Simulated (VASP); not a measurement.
EuMo:

```
Eu Mo
1.0
     3.53145    0.00000    0.00000
     0.00000    3.53145    0.00000
     0.00000    0.00000    3.53145
Eu Mo
1 1
Direct
  0.50000 0.50000 0.50000
  0.00000 0.00000 0.00000
```

The cell was built by a generator and needn't be a form met in nature.

```yaml
Program: VASP 6.6.1
Task: relaxation of cell and atoms
Functional: rev-vdW-DF2
Potentials_or_basis: VASP PAW PBE potentials, release 64 (Eu, Mo_sv)
Cutoff: 600 eV
k_mesh: 6 × 6 × 6
Occupations: fermi-dirac, width 0.05 eV
Spin: collinear spin, ferromagnetic start
Starting_moments: "[7.0, 1.0] μB"
```

At the start: pressure -3.2 GPa; volume 22.02 Å³/atom.

**Question.** How do energy, volume and symmetry change on relaxing?

**Answer.** Over 3 steps the energy falls by 11.1 meV/atom and the volume is 20.98 Å³/atom (-4.7 %); space group Pm-3m (No. 221, to 0.05 Å); moment 5.86 μB per cell.

Step by step:
```tsv
step	energy change (eV)	largest force (eV/Å)	pressure (GPa)	volume (Å³)
1	0.0000	0.0000	-3.20	44.04
2	-0.0194	0.0000	1.31	41.29
3	-0.0222	0.0000	0.00	41.96
```

Final structure:
```xyz
2
Lattice="3.4749 0.0000 0.0000 0.0000 3.4749 0.0000 0.0000 0.0000 3.4749" Properties=species:S:1:pos:R:3 pbc="T T T"
Eu    1.7374    1.7374    1.7374
Mo    0.0000    0.0000    0.0000
```

Caveat: the PAW data sets were made with another functional, which shifts forces and pressure a little; without U or exact exchange the f levels are misplaced, which can close gaps and shift moments and volumes.

Timing: the rev-vdW-DF2 cell relaxation behind this (2 atoms in its input) took 6 min of wall time on one MPI rank of AMD EPYC 9R45 (Zen 5). Launch command: `mpirun -np 1 vasp_std > vasp.out`. The host was shared with other jobs.
